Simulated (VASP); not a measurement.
Data:

```
CaSe
1.0
    4.21751     0.00000     0.00000
    0.00000     5.96446     0.00000
    0.00000     0.00000    27.76519
Ca Se
6 6
Direct
  0.00000   0.00000   0.31013
  0.50000   0.50000   0.38608
  0.00000   0.00000   0.46203
  0.50000   0.50000   0.53797
  0.00000   0.00000   0.61392
  0.50000   0.50000   0.68987
  0.50000   0.00000   0.38608
  0.00000   0.50000   0.31013
  0.50000   0.00000   0.53797
  0.00000   0.50000   0.46203
  0.50000   0.00000   0.68987
  0.00000   0.50000   0.61392
```

Calculation: PBE GGA, VASP's PBE PAW potentials (set 64) (plane waves; VASP). Numerical set-up: PREC = Normal, EDIFF = 1E-5, 400 eV cut-off, 5×4×1 Γ-centred mesh, Gaussian smearing of 0.050 eV, potentials Ca_sv Se.

Problem. The ions are relaxed. Which structure does the run end with?

Solution. 
```
CaSe
1.0
    4.21751     0.00000     0.00000
    0.00000     5.96446     0.00000
    0.00000     0.00000    27.76519
Ca Se
6 6
Direct
  0.00000   0.00000   0.31790
  0.50000   0.50000   0.38066
  0.00000   0.00000   0.46483
  0.50000   0.50000   0.53517
  0.00000   0.00000   0.61934
  0.50000   0.50000   0.68210
  0.50000   0.00000   0.38642
  0.00000   0.50000   0.30810
  0.50000   0.00000   0.53892
  0.00000   0.50000   0.46108
  0.50000   0.00000   0.69190
  0.00000   0.50000   0.61358
```

Problem. How much energy does the relaxation gain?

Solution. The energy (σ→0) changes by -22.3 meV/atom, in 7 ionic steps.

The cell is a thin slab with vacuum, built from CaSe (rock salt): (110) face.
